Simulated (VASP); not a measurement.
Calculation: rev-vdW-DF2, VASP's PBE PAW potentials (set 64) (plane waves; VASP).

A VASP calculation is set up with these files.

### KPOINTS
```
k-points along high-symmetry lines
10
Line-mode
Reciprocal
  0.000000   0.000000   0.000000 ! GAMMA
  0.000000   0.500000   0.000000 ! M

  0.000000   0.500000   0.000000 ! M
 -0.333333   0.666667   0.000000 ! K

 -0.333333   0.666667   0.000000 ! K
  0.000000   0.000000   0.000000 ! GAMMA

  0.000000   0.000000   0.000000 ! GAMMA
  0.000000   0.000000   0.500000 ! A

  0.000000   0.000000   0.500000 ! A
  0.000000   0.500000   0.500000 ! L

  0.000000   0.500000   0.500000 ! L
 -0.333333   0.666667   0.500000 ! H

 -0.333333   0.666667   0.500000 ! H
  0.000000   0.000000   0.500000 ! A

  0.000000   0.500000   0.500000 ! L
  0.000000   0.500000   0.000000 ! M

 -0.333333   0.666667   0.500000 ! H
 -0.333333   0.666667   0.000000 ! K
```

POSCAR:
```
MnAs
1
    1.8135260532    -3.1411188025     0.0000000000
    1.8135260532     3.1411188025     0.0000000000
    0.0000000000     0.0000000000     5.4375144326
Mn As
2 2
Direct
  0.0000000000   0.0000000000   0.5000000000
  0.0000000000   0.0000000000   0.0000000000
  0.3333330000   0.6666670000   0.2500000000
  0.6666670000   0.3333330000   0.7500000000
```

### INCAR
```
SYSTEM=MnAs
PREC=Accurate; ENCUT=520; LREAL=F
LASPH=T; ICHARG=11
EDIFF=1E-7; NELM=100; ALGO=Normal
LMAXMIX=4
ISMEAR=0; SIGMA=0.05
GGA=MK; LUSE_VDW=T; AGGAC=0.0
PARAM1=0.1234568; PARAM2=0.7114; ZAB_VDW=-1.8867
MAGMOM=2.7 2.7 -0.1 -0.1
ISPIN=2
LWAVE=F; LCHARG=F; LORBIT=11
```

POTCAR, in this order: Mn_pv As (PBE.64 set). Program: vasp_std. Read from the step before: CHGCAR.

The resulting files:

File OSZICAR:
```
       N       E                     dE             d eps       ncg     rms          rms(c)
DAV:   1     0.343854182676E+03    0.34385E+03   -0.20306E+04  9464   0.158E+03
DAV:   2    -0.169207840553E+01   -0.34555E+03   -0.33452E+03  9152   0.434E+02
DAV:   3    -0.192021307896E+02   -0.17510E+02   -0.16885E+02 10646   0.105E+02
DAV:   4    -0.195647003064E+02   -0.36257E+00   -0.36050E+00  9546   0.141E+01
DAV:   5    -0.195695822181E+02   -0.48819E-02   -0.48815E-02 10218   0.187E+00
DAV:   6    -0.195697319260E+02   -0.14971E-03   -0.14971E-03  9592   0.318E-01
DAV:   7    -0.195697384703E+02   -0.65443E-05   -0.65448E-05 10282   0.639E-02
DAV:   8    -0.195697388010E+02   -0.33070E-06   -0.33008E-06  9289   0.138E-02
DAV:   9    -0.195697388187E+02   -0.17752E-07   -0.17876E-07  6958   0.316E-03
   1 F= -.19569739E+02 E0= -.19567051E+02  d E =-.537594E-02  mag=     5.1821
```

**OUTCAR**
```



 magnetization (x)

# of ion       s       p       d       tot
------------------------------------------
    1        0.031   0.020   2.556   2.607
    2        0.031   0.020   2.556   2.607
    3        0.004  -0.099   0.006  -0.088
    4        0.004  -0.099   0.006  -0.088
--------------------------------------------------
tot          0.070  -0.157   5.124   5.038
```
(Selected blocks of OUTCAR.)

### OUTCAR
```
 val. band max:        7.6478842289   @ k =   0.0000   0.0556   0.5000

 cond. band min:       7.6583677495   @ k =   0.0000   0.0000   0.3333



 spin component 1

 k-point     1 :       0.0000    0.0000    0.0000
  band No.  band energies     occupation
      1     -41.7770      1.00000
      2     -41.7770      1.00000
      3     -41.7605      1.00000
      4     -41.7605      1.00000
      5     -41.6272      1.00000
      6     -41.4653      1.00000
      7      -6.1137      1.00000
      8      -3.1229      1.00000
      9       0.8481      1.00000
     10       3.3110      1.00000
     11       3.3110      1.00000
     12       4.2416      1.00000
     13       4.8610      1.00000
     14       4.8610      1.00000
     15       5.1771      1.00000
     16       5.1771      1.00000
     17       6.2537      1.00000
     18       6.2537      1.00000
     19       7.8464      0.00000
     20       8.2786      0.00000
     21       8.2786      0.00000
     22       9.5208      0.00000
     23      11.0285      0.00000
     24      11.0285      0.00000
     25      11.6251      0.00000

 k-point     2 :       0.0000    0.0556    0.0000
  band No.  band energies     occupation
      1     -41.7773      1.00000
      2     -41.7771      1.00000
      3     -41.7608      1.00000
      4     -41.7606      1.00000
      5     -41.6272      1.00000
      6     -41.4653      1.00000
      7      -6.0730      1.00000
      8      -3.1182      1.00000
      9       0.8964      1.00000
     10       3.3014      1.00000
     11       3.3230      1.00000
     12       4.2321      1.00000
     13       4.8180      1.00000
     14       4.8378      1.00000
     15       5.1312      1.00000
     16       5.1936      1.00000
     17       6.2345      1.00000
     18       6.2522      1.00000
     19       7.8359      0.00000
     20       8.0384      0.00000
     21       8.2214      0.00000
     22       9.5859      0.00000
...
```

The density is held fixed in this step, so its total energy and stress have no physical meaning.

The compound is MnAs in the NiAs type structure. It was relaxed first, which changed the volume by -9 %.
